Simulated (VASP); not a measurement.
OSZICAR of a VASP run on NbN (rock salt):

**OSZICAR**
```
       N       E                     dE             d eps       ncg     rms          rms(c)
DAV:   1     0.180837300013E+03    0.18084E+03   -0.10371E+04  2704   0.148E+03
DAV:   2    -0.149451515432E+02   -0.19578E+03   -0.18785E+03  3240   0.537E+02
DAV:   3    -0.255534598303E+02   -0.10608E+02   -0.10155E+02  3825   0.106E+02
DAV:   4    -0.261690597552E+02   -0.61560E+00   -0.61314E+00  4055   0.241E+01
DAV:   5    -0.261916512424E+02   -0.22591E-01   -0.22586E-01  4083   0.374E+00    0.141E+01
DAV:   6    -0.228894759421E+02    0.33022E+01   -0.14931E+01  4419   0.404E+01    0.497E+00
DAV:   7    -0.227677077014E+02    0.12177E+00   -0.62643E-01  4098   0.912E+00    0.324E+00
DAV:   8    -0.227501925603E+02    0.17515E-01   -0.14573E-01  3663   0.395E+00    0.881E-01
DAV:   9    -0.227469320910E+02    0.32605E-02   -0.30484E-02  3501   0.157E+00    0.451E-01
DAV:  10    -0.227468535465E+02    0.78545E-04   -0.25364E-03  4505   0.598E-01    0.171E-01
DAV:  11    -0.227467779066E+02    0.75640E-04   -0.44426E-04  3628   0.223E-01    0.347E-02
DAV:  12    -0.227467761763E+02    0.17303E-05   -0.22866E-05  3341   0.571E-02    0.868E-03
DAV:  13    -0.227467758983E+02    0.27799E-06   -0.21696E-06  4401   0.183E-02    0.610E-03
DAV:  14    -0.227467758762E+02    0.22060E-07   -0.18814E-07  2180   0.668E-03
   1 F= -.22746776E+02 E0= -.22746530E+02  d E =-.738609E-03
```

Q: Which electronic solver shows in the log?

A: It is blocked Davidson (ALGO = Normal, or the opening steps of other solvers). The INCAR had ALGO = Normal.

Q: Can the final energy be trusted as converged?

A: Self-consistency was reached. It stopped with EDIFF = 1E-7, NELM = 100 (LDA (Ceperley-Alder, Perdew-Zunger), plane waves, VASP's LDA PAW potentials (set 64)).

The compound is NbN in the rock salt structure, the cubic δ form, which competes with hexagonal ones. This cell is one point of a volume scan, at 0.94 of the reference volume. VASP warned that the highest band is occupied, so more bands are needed.
